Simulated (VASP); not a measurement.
A convergence study with VASP on MgSe (rock salt): one setting is varied, all else stays as given below, so the limit is that of these other settings.

```
CELL_PARAMETERS angstrom
      0.00000     2.73000     2.73000
      2.73000     0.00000     2.73000
      2.73000     2.73000     0.00000
ATOMIC_POSITIONS crystal
  Mg 0.00000 0.00000 0.00000
  Se 0.50000 0.50000 0.50000
```

Method: PBE GGA, VASP's PBE PAW potentials (set 64) (plane waves; VASP 6.6.1). The tightest run used: 600 eV cut-off, 7×7×7 Γ-centred mesh, Gaussian smearing of 0.010 eV, potentials Mg Se.

| setting | highest Γ mode (cm⁻¹) | plane waves |
|---|---|---|
| ENCUT = 200 | 189.8 | 273 |
| ENCUT = 300 | 187.7 | 531 |
| ENCUT = 400 | 187.8 | 757 |

Problem. These are the cheaper rows. Estimate the results at ENCUT = 600, and how far the last row shown lies from them.

Solution. 
```csv
quantity,tightest run,last row shown is off by
highest Γ mode (cm⁻¹),187.9,-0.1
```

Left out are rungs that failed or repeat a setting and relaxations that didn't move; long series are thinned to 24 rows.

The compound is MgSe in the rock salt structure. The cell was not relaxed at this level.
